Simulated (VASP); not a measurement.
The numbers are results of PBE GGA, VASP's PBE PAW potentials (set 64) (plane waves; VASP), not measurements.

VASP input:

### INCAR
```
LREAL = .FALSE.   # projection in real space or not
LASPH = .TRUE.
ALGO = Normal   # blocked Davidson
SYSTEM = Na
GGA = PE   # PBE
ISIF = 2   # forces and stress, cell fixed
SIGMA = 0.1   # width (eV)
LWAVE = .FALSE.
ENCUT = 300   # plane-wave cut-off (eV)
ISMEAR = -1   # Fermi-Dirac
NELM = 100   # most electronic steps
EDIFF = 1E-6   # SCF stop (eV)
PREC = Accurate
LCHARG = .FALSE.
```

### KPOINTS
```
Automatic mesh
0
Gamma
4 4 4
0 0 0
```

### POSCAR
```
Na
1
   -2.1300000000     2.1300000000     2.1300000000
    2.1300000000    -2.1300000000     2.1300000000
    2.1300000000     2.1300000000    -2.1300000000
Na
1
Direct
  0.0000000000   0.0000000000   0.0000000000
```

POTCAR, in this order: Na_pv (PBE.64 set). Program: vasp_std.

What VASP printed:

### OSZICAR
```
       N       E                     dE             d eps       ncg     rms          rms(c)
DAV:   1     0.171882177527E+02    0.17188E+02   -0.30854E+03   119   0.519E+02
DAV:   2    -0.941359674640E+00   -0.18130E+02   -0.18129E+02   126   0.134E+02
DAV:   3    -0.123720502886E+01   -0.29585E+00   -0.29585E+00   161   0.228E+01
DAV:   4    -0.123934673679E+01   -0.21417E-02   -0.21417E-02   154   0.161E+00
DAV:   5    -0.123939365322E+01   -0.46916E-04   -0.46916E-04   140   0.221E-01    0.219E-01
DAV:   6    -0.123926727677E+01    0.12638E-03   -0.44840E-04   140   0.316E-01    0.147E-01
DAV:   7    -0.123919701633E+01    0.70260E-04   -0.10421E-03   133   0.400E-01    0.120E-02
DAV:   8    -0.123918962263E+01    0.73937E-05   -0.30598E-05   133   0.118E-01    0.398E-03
DAV:   9    -0.123918827527E+01    0.13474E-05   -0.45973E-07    91   0.121E-02    0.121E-03
DAV:  10    -0.123918771347E+01    0.56180E-06   -0.89638E-08    63   0.572E-03
   1 F= -.12391877E+01 E0= -.12132931E+01  d E =-.517892E-01
```

File OUTCAR:
```
------------------------ aborting loop because EDIFF is reached ----------------------------------------
  FORCE on cell =-STRESS in cart. coord.  units (eV):
  Direction    XX          YY          ZZ          XY          YZ          ZX
  --------------------------------------------------------------------------------------
  Total       -0.0188821     -0.0188821     -0.0188821     -0.0000000     -0.0000000     -0.0000000
  in kB       -0.7826388     -0.7826388     -0.7826388     -0.0000000     -0.0000000     -0.0000000
  external PRESSURE =      -0.7826388 kB  Pullay stress =       0.0000000 kB
  volume of cell :       38.65
      direct lattice vectors                 reciprocal lattice vectors
    -2.130000000  2.130000000  2.130000000     0.000000000  0.234741784  0.234741784
     2.130000000 -2.130000000  2.130000000     0.234741784  0.000000000  0.234741784
     2.130000000  2.130000000 -2.130000000     0.234741784  0.234741784  0.000000000
 POSITION                                       TOTAL-FORCE (eV/Angst)
 -----------------------------------------------------------------------------------
      0.00000      0.00000      0.00000        -0.000000     -0.000000     -0.000000
 -----------------------------------------------------------------------------------
    total drift:                               -0.000000     -0.000000      0.000000
  FREE ENERGIE OF THE ION-ELECTRON SYSTEM (eV)
  ---------------------------------------------------
  free  energy   TOTEN  =        -1.2391877135 eV

  energy  without entropy=       -1.1873985452  energy(sigma->0) =       -1.21329313
```
(Selected blocks of OUTCAR.)

OUTCAR:
```
 val. band max:        0.1376560370   @ k =   0.2500   0.2500   0.0000

 cond. band min:       0.9576514886   @ k =   0.5000   0.0000   0.0000


 Fermi energy:         0.1543315159

 k-point     1 :       0.0000    0.0000    0.0000
  band No.  band energies     occupation
      1     -24.7128      2.00000
      2     -24.7128      2.00000
      3     -24.7128      2.00000
      4      -2.9819      2.00000
      5      11.6723      0.00000
      6      11.6723      0.00000
      7      11.6723      0.00000

 k-point     2 :       0.2500    0.0000    0.0000
  band No.  band energies     occupation
      1     -24.7281      2.00000
      2     -24.7180      2.00000
      3     -24.7127      2.00000
      4      -1.9213      2.00000
      5       6.0763      0.00000
      6       9.2552      0.00000
      7       9.8813      0.00000

 k-point     3 :       0.5000    0.0000    0.0000
  band No.  band energies     occupation
      1     -24.7432      2.00000
      2     -24.7232      2.00000
      3     -24.7125      2.00000
      4       0.9577      0.00065
      5       1.3816      0.00001
      6       8.2441      0.00000
      7       9.0848      0.00000

 k-point     4 :       0.2500    0.2500    0.0000
  band No.  band energies     occupation
      1     -24.7376      2.00000
      2     -24.7255      2.00000
      3     -24.7159      2.00000
      4       0.1377      1.08318
      5       3.8347      0.00000
      6       4.5424      0.00000
      7       8.2745      0.00000

 k-point     5 :       0.2500    0.2500    0.2500
  band No.  band energies     occupation
      1     -24.7275      2.00000
      2     -24.7275      2.00000
      3     -24.7275      2.00000
      4       2.8692      0.00000
      5       2.8692      0.00000
      6       2.8693      0.00000
      7       4.3740      0.00000

 k-point     6 :      -0.2500    0.2500    0.2500
  band No.  band energies     occupation
      1     -24.7284      2.00000
...
```

At this cut-off the stress carries a Pulay error, which pulls relaxed volumes low.

The structure is a typed Na crystal (Im-3m). The cell was not relaxed at this level. Na is a metal: the "val. band max" and "cond. band min" lines only compare levels at the few k-points of this mesh, and the space between them is no band gap. The k-mesh is coarse (spacing up to 0.52 per Å, 2π included), so the numbers may not be converged in it. The run is one of a series of settings (KPOINTS 4×4×4 Γ-centred mesh against the base run), some of them coarse on purpose.
